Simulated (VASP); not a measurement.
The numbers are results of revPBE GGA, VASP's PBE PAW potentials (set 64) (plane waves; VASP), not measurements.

The input files of a VASP run:

### KPOINTS
```
Automatic mesh
0
Gamma
5 5 5
0 0 0
```

### POSCAR
```
HfSiO4
1.0
 -3.1974040000   3.1974040000   2.9100750000
  3.1974040000  -3.1974040000   2.9100750000
  3.1974040000   3.1974040000  -2.9100750000
Hf Si O
2 2 8
direct
  0.0000000000   0.0000000000   0.0000000000
  0.7500000000   0.2500000000   0.5000000000
  0.2500000000   0.7500000000   0.5000000000
  0.5000000000   0.5000000000   0.0000000000
  0.1340900000   0.3192000000   0.8148900000
  0.0692000000   0.7543100000   0.6851100000
  0.5043100000   0.3192000000   0.1851100000
  0.0692000000   0.3840900000   0.3148900000
  0.6159100000   0.9308000000   0.6851100000
  0.6808000000   0.8659100000   0.1851100000
  0.2456900000   0.9308000000   0.3148900000
  0.6808000000   0.4956900000   0.8148900000
```

INCAR:
```
ALGO = Normal
EDIFF = 1E-6
ENCUT = 400
GGA = RE
ISIF = 2
ISMEAR = 0
LASPH = .TRUE.
LCHARG = .FALSE.
LMAXMIX = 6
LREAL = .FALSE.
LWAVE = .FALSE.
NELM = 100
PREC = Accurate
SIGMA = 0.05
SYSTEM = HfSiO4
```

POTCAR, in this order: Hf_pv Si O (PBE.64 set). Program: vasp_std.

At this cut-off the stress carries a Pulay error, which pulls relaxed volumes low.

Question: What does the run give for the energy per atom (σ→0), pressure, largest force?

Answer: 
```yaml
energy per atom (σ→0): -8.615 eV/atom
pressure: 26.91 GPa
largest_force: 0.934 eV/Å
```

**OSZICAR**
```
...
DAV:   9    -0.103382825553E+03    0.37963E-01   -0.23567E-01  1806   0.228E+00    0.185E+00
DAV:  10    -0.103383523760E+03   -0.69821E-03   -0.83239E-03  2019   0.547E-01    0.388E-01
DAV:  11    -0.103383782826E+03   -0.25907E-03   -0.58101E-04  1952   0.127E-01    0.136E-01
DAV:  12    -0.103383922776E+03   -0.13995E-03   -0.13086E-04  2035   0.599E-02    0.156E-01
DAV:  13    -0.103383984536E+03   -0.61759E-04   -0.79695E-05  1824   0.497E-02    0.254E-02
DAV:  14    -0.103383985687E+03   -0.11514E-05   -0.16955E-06  1547   0.752E-03    0.256E-02
DAV:  15    -0.103383985868E+03   -0.18051E-06   -0.20747E-06  1344   0.745E-03
   1 F= -.10338399E+03 E0= -.10338399E+03  d E =-.120626E-16
```

The structure is a computed database's zircon-type HfSiO4 entry with its cell scaled down, so the large pressure and forces come mostly from this compression; how it stands against other phases isn't given here. The cell was not relaxed at this level. The run is one of a series of settings (GGA = RE against the base run), some of them coarse on purpose.
